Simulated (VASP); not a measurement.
# LuBr3 (P6mm) in VASP: further runs

Runs on LuBr3. Level: PBE. Tasks: single point.

Program: VASP 6.6.1. These are calculated values, not measurements. Logs are shortened: lines on timing, memory, paths and dates and some standing lists are left out, and cuts for length are marked.

## 1. The cell of the first run

The typed cell holds 4 atoms: a = 5.266 Å, b = 5.266 Å, c = 5.461 Å, α = 90.00°, β = 90.00°, γ = 120.00°.

The cell was generated, and may not be a known phase.

## 2. Single point, PBE

The input, INCAR:

```
SYSTEM = LuBr3
PREC = Accurate
ENCUT = 520
EDIFF = 1E-6
ISMEAR = 0
SIGMA = 0.02
LREAL = .False.
LASPH = .True.
NELM = 100
ALGO = Normal
ISIF = 2
LWAVE = .False.
LCHARG = .False.
GGA = PE
NBANDS = 31
```

The input, KPOINTS:

```
regular mesh
0
Gamma
  6 6 4
  0 0 0
```

The input, POSCAR:

```
LuBr3
1.0
    5.2661752493      0.0000000000      0.0000000000
   -2.6330876246      4.5606415467      0.0000000000
    0.0000000000      0.0000000000      5.4611834771
Lu Br
1 3
Direct
    0.0000000000      0.0000000000      0.8219346588
    0.3333333333      0.6666666667      0.8222153410
    0.6666666667      0.3333333333      0.8222153410
    0.0000000000      0.0000000000      0.3219237392
```

Potentials or basis: VASP PAW PBE potentials, release 64 (Lu, Br).

On the command line:

```sh
cat potpaw_PBE.64/Lu/POTCAR potpaw_PBE.64/Br/POTCAR > POTCAR
mpirun -np 1 vasp_std > vasp.out
```

OUTCAR:

```text
SYSTEM = LuBr3
   PREC = Accurate
   ENCUT = 520
   EDIFF = 1E-6
   ISMEAR = 0
   LREAL = .False.
   LASPH = .True.
   NELM = 100
   ISIF = 2
   GGA = PE

 ion  position               nearest neighbor table
   1  0.000  0.000  0.822-   4 2.73   4 2.73   2 3.04   3 3.04   2 3.04   3 3.04   3 3.04   2 3.04

   2  0.333  0.667  0.822-   1 3.04   1 3.04   1 3.04
   3  0.667  0.333  0.822-   1 3.04   1 3.04   1 3.04
   4  0.000  0.000  0.322-   1 2.73   1 2.73

  LATTYP: Found a hexagonal cell.
 ALAT       =     5.2661752493
 C/A-ratio  =     1.0370303339

  Lattice vectors:

 A1 = (   5.2661752493,   0.0000000000,   0.0000000000)
 A2 = (  -2.6330876246,   4.5606415467,   0.0000000000)
 A3 = (   0.0000000000,   0.0000000000,   5.4611834771)

Analysis of symmetry for initial positions (statically):
=====================================================================
 Subroutine PRICEL returns:
 Original cell was already a primitive cell.

 Routine SETGRP: Setting up the symmetry group for a
 hexagonal supercell.

 Subroutine GETGRP returns: Found 12 space group operations
 (whereof 12 operations were pure point group operations)
 out of a pool of 24 trial point group operations.

The static configuration has the point symmetry C_6v.

Analysis of symmetry for dynamics (positions and initial velocities):
=====================================================================
 Subroutine PRICEL returns:
 Original cell was already a primitive cell.

 Routine SETGRP: Setting up the symmetry group for a
 hexagonal supercell.

 Subroutine GETGRP returns: Found 12 space group operations
 (whereof 12 operations were pure point group operations)
 out of a pool of 24 trial point group operations.

The dynamic configuration has the point symmetry C_6v.

 Subroutine INISYM returns: Found 12 space group operations
 (whereof 12 operations are pure point group operations),
 and found     1 'primitive' translations

----------------------------------------------------------------------------------------

                                     Primitive cell

  volume of cell :     131.1620

  direct lattice vectors                    reciprocal lattice vectors
     5.266175249  0.000000000  0.000000000     0.189891136  0.109633698  0.000000000
    -2.633087625  4.560641547  0.000000000     0.000000000  0.219267397  0.000000000
     0.000000000  0.000000000  5.461183477     0.000000000  0.000000000  0.183110493

  length of vectors
     5.266175249  5.266175249  5.461183477     0.219267397  0.219267397  0.183110493

  position of ions in fractional coordinates (direct lattice)
     0.000000000  0.000000000  0.821934659
     0.333333333  0.666666667  0.822215341
     0.666666667  0.333333333  0.822215341
     0.000000000  0.000000000  0.321923739

  ion indices of the primitive-cell ions
   primitive index   ion index
                 1           1
                 2           2
                 3           3
                 4           4

----------------------------------------------------------------------------------------

 KPOINTS: regular mesh

Automatic generation of k-mesh.
 Grid dimensions read from file:
 generate k-points for:    6    6    4

 Generating k-lattice:

  Cartesian coordinates                     Fractional coordinates (reciprocal lattice)
     0.031648523  0.018272283  0.000000000     0.166666667 -0.000000000  0.000000000
     0.000000000  0.036544566  0.000000000     0.000000000  0.166666667  0.000000000
     0.000000000  0.000000000  0.045777623     0.000000000  0.000000000  0.250000000

  Length of vectors
     0.036544566  0.036544566  0.045777623

  Shift w.r.t. Gamma in fractional coordinates (k-lattice)
     0.000000000  0.000000000  0.000000000

 Subroutine IBZKPT returns following result:
 ===========================================

 Found     21 irreducible k-points:

 Following reciprocal coordinates:
            Coordinates               Weight
  0.000000  0.000000  0.000000      1.000000
  0.166667  0.000000  0.000000      6.000000
  0.333333  0.000000  0.000000      6.000000
  0.500000  0.000000  0.000000      3.000000
  0.166667  0.166667  0.000000      6.000000
  0.333333  0.166667  0.000000     12.000000
[... 13 lines left out ...]
  0.333333  0.166667  0.500000     12.000000
  0.333333  0.333333  0.500000      2.000000
   k-points           NKPTS =     21   k-points in BZ     NKDIM =     21   number of bands    NBANDS=     31
   number of dos      NEDOS =    301   number of ions     NIONS =      4
   total plane-waves  NPLWV =  67200
   dimension x,y,z NGX =    40 NGY =   40 NGZ =   42
   dimension x,y,z NGXF=    80 NGYF=   80 NGZF=   84
   ions per type =               1   3
   NGX,Y,Z   is equivalent  to a cutoff of  12.63, 12.63, 12.79 a.u.
   NGXF,Y,Z  is equivalent  to a cutoff of  25.25, 25.25, 25.57 a.u.
 SYSTEM =  LuBr3
   PREC   = accura    normal or accurate (medium, high low for compatibility)
   ISTART =      0    job   : 0-new  1-cont  2-samecut
   ICHARG =      2    charge: 1-file 2-atom 10-const
   ISPIN  =      1    spin polarized calculation?
   LNONCOLLINEAR =      F non collinear calculations
   LSORBIT =      F    spin-orbit coupling
   LASPH  =      T    aspherical Exc in radial PAW
   ENCUT  =  520.0 eV  38.22 Ry    6.18 a.u.   9.79  9.79 10.15*2*pi/ulx,y,z
   NELM   =    100;   NELMIN=  2; NELMDL= -5     # of ELM steps
   EDIFF  = 0.1E-05   stopping-criterion for ELM
   LREAL  =      F    real-space projection
   EDIFFG = 0.1E-04   stopping-criterion for IOM
   NSW    =      0    number of steps for IOM
   IBRION =     -1    ionic relax: 0-MD 1-quasi-New 2-CG
   NFREE  =      0    steps in history (QN), initial steepest desc. (CG)
   ISIF   =      2    stress and relaxation
   ISYM   =      2    0-nonsym 1-usesym 2-fastsym
   POTIM  = 0.5000    time-step for ionic-motion
   TEBEG  =    0.0;   TEEND  =   0.0 temperature during run
   PSTRESS=    0.0 pullay stress
   NELECT =      46.0000    total number of electrons
   NUPDOWN=      -1.0000    fix difference up-down
   EMIN   =  10.00;   EMAX   =-10.00  energy-range for DOS
   EFERMI =   0.00;   METHOD = LEGACY
   ISMEAR =     0;   SIGMA  =   0.02  broadening in eV -4-tet -1-fermi 0-gaus
   EFERMI_NEDOS =   21; number of points for ismear=-14 and -15
   IALGO  =     38    algorithm
   IMIX   =      4    mixing-type and parameters
     AMIX     =   0.40;   BMIX     =  1.00
     AMIX_MAG =   1.60;   BMIX_MAG =  1.00
  volume/ion in A,a.u.               =      32.79       221.28
  Fermi-wavevector in a.u.,A,eV,Ry     =   1.154493  2.181676 18.134592  1.332855
  Thomas-Fermi vector in A             =   2.291129
   LORBIT       =      0    0 simple, 1 ext, 2 COOP (PROOUT), +10 PAW based schemes
   GGA     = PE    functional components
   LHFCALC =     F    Hartree Fock is set to
   AEXX    =    0.0000 exact exchange contribution
   IVDW    =     0    specifies the selected vdW correction
   LEPSILON=     F    determine dielectric tensor
   LRPA    =     F    only Hartree local field effects (RPA)
 non-spin polarized calculation
 Gauss-broadening in eV      SIGMA  =   0.02
  energy-cutoff  :      520.00
  volume of cell :      131.16
 maximum number of plane-waves:      3560
 NGX is ok and might be reduce to    40
   NGX = 19   NGY = 19   NGZ = 21

 number of electron      46.0000009 magnetization

 Free energy of the ion-electron system (eV)
  ---------------------------------------------------
  ext. energy  EPLUGINS =         0.00000000
  ---------------------------------------------------
  free energy    TOTEN  =       -15.57516889 eV

  energy without entropy =      -15.57516889  energy(sigma->0) =      -15.57516889

 E-fermi :   0.7923     XC(G=0):  -8.2521

 val. band max:        0.6730218316   @ k =   0.3333   0.3333   0.5000
 cond. band min:       2.9755723039   @ k =   0.5000   0.0000   0.0000
 fundamental gap:      2.3025504723
 Fermi energy:         0.7922879422

 k-point     1 :       0.0000    0.0000    0.0000
  band No.  band energies     occupation
      1     -56.0317      2.00000
      2     -26.7406      2.00000
      3     -26.6137      2.00000
      4     -26.6137      2.00000
      5     -14.5259      2.00000
      6     -13.9197      2.00000
[... 23 lines left out ...]
     30       6.0691      0.00000
     31       9.1210      0.00000

 k-point     2 :       0.1667    0.0000    0.0000
  band No.  band energies     occupation
      1     -56.0317      2.00000
      2     -26.7405      2.00000
      3     -26.6159      2.00000
      4     -26.6141      2.00000
      5     -14.4252      2.00000
      6     -13.9188      2.00000
[... 23 lines left out ...]
     30       6.0428      0.00000
     31       8.8405      0.00000

 k-point     3 :       0.3333    0.0000    0.0000
  band No.  band energies     occupation
      1     -56.0316      2.00000
      2     -26.7403      2.00000
      3     -26.6202      2.00000
      4     -26.6148      2.00000
      5     -14.1719      2.00000
      6     -13.9126      2.00000
[... 23 lines left out ...]
     30       6.7240      0.00000
     31       8.0804      0.00000

 k-point     4 :       0.5000    0.0000    0.0000
  band No.  band energies     occupation
      1     -56.0316      2.00000
      2     -26.7403      2.00000
      3     -26.6224      2.00000
      4     -26.6152      2.00000
      5     -13.9985      2.00000
      6     -13.8765      2.00000
[... 533 lines left out ...]
     30       7.3516      0.00000
     31       8.4725      0.00000

 k-point    20 :       0.3333    0.1667    0.5000
  band No.  band energies     occupation
      1     -56.0316      2.00000
      2     -26.7506      2.00000
      3     -26.6209      2.00000
      4     -26.6162      2.00000
      5     -13.8933      2.00000
      6     -13.7731      2.00000
[... 23 lines left out ...]
     30       7.6787      0.00000
     31       8.3688      0.00000

 k-point    21 :       0.3333    0.3333    0.5000
  band No.  band energies     occupation
      1     -56.0316      2.00000
      2     -26.7506      2.00000
      3     -26.6192      2.00000
      4     -26.6192      2.00000
      5     -13.7715      2.00000
      6     -13.6490      2.00000
[... 23 lines left out ...]
     30       8.1989      0.00000
     31       8.1989      0.00000

------------------------ aborting loop because EDIFF is reached ----------------------------------------

  FORCE on cell =-STRESS in cart. coord.  units (eV):
  Direction    XX          YY          ZZ          XY          YZ          ZX
  --------------------------------------------------------------------------------------
  -------------------------------------------------------------------------------------
  Total        0.0694292      0.0694292      0.1019155      0.0000000      0.0000000      0.0000000
  in kB        0.8480958      0.8480958      1.2449237      0.0000000      0.0000000      0.0000000
  external PRESSURE =       0.9803717 kB  Pullay stress =       0.0000000 kB

 VOLUME and BASIS-vectors are now :
 -----------------------------------------------------------------------------
  energy-cutoff  :      520.00
  volume of cell :      131.16
      direct lattice vectors                 reciprocal lattice vectors
     5.266175249  0.000000000  0.000000000     0.189891136  0.109633698  0.000000000
    -2.633087625  4.560641547  0.000000000     0.000000000  0.219267397  0.000000000
     0.000000000  0.000000000  5.461183477     0.000000000  0.000000000  0.183110493

 POSITION                                       TOTAL-FORCE (eV/Angst)
 -----------------------------------------------------------------------------------
      0.00000      0.00000      4.48874        -0.000000     -0.000000      0.000679
     -0.00000      3.04043      4.49027         0.000000     -0.000000     -0.001754
      2.63309      1.52021      4.49027        -0.000000      0.000000     -0.001754
      0.00000      0.00000      1.75808         0.000000     -0.000000      0.002830
 -----------------------------------------------------------------------------------
    total drift:                               -0.000000     -0.000000     -0.000257

  FREE ENERGIE OF THE ION-ELECTRON SYSTEM (eV)
  ---------------------------------------------------
  free  energy   TOTEN  =       -15.5751688926 eV

  energy  without entropy=      -15.5751688926  energy(sigma->0) =      -15.57516889
```

It took 69 s on 1 thread of Intel Xeon Platinum 8488C (Sapphire Rapids), shared host; peak memory 0.28 GiB.

What came out:

```yaml
Free_energy: -15.5752 eV
Pressure: 0.1 GPa
Band_gap_on_the_k_mesh: 2.30 eV (least direct gap 2.96 eV)
```

Forces on the atoms (eV/Å):
```
Lu   0.000  0.000  0.001
Br   0.000  0.000 -0.002
Br   0.000  0.000 -0.002
Br   0.000  0.000  0.003
```

Levels at points of the mesh, in eV from the valence-band top:
| k point | band 20 | band 21 | band 22 | band 23 | band 24 | band 25 | band 26 | band 27 |
| --- | --- | --- | --- | --- | --- | --- | --- | --- |
| (0.00, 0.00, 0.00) | -2.05 | -1.04 | -1.04 | -1.01 | 2.52 | 2.52 | 2.70 | 3.67 |
| (0.50, 0.00, 0.00) | -2.03 | -1.60 | -1.30 | -1.24 | 2.30 | 3.00 | 3.34 | 3.53 |
| (0.00, 0.00, 0.50) | -2.42 | -1.42 | -1.42 | -1.09 | 3.16 | 3.92 | 3.92 | 5.41 |
| (0.50, 0.00, 0.50) | -1.82 | -1.42 | -1.37 | -1.23 | 3.06 | 3.75 | 4.37 | 4.98 |

Caveat: spin-orbit coupling is left out, which moves the levels of the heavy elements.

(Continued in part 2 of 2.)
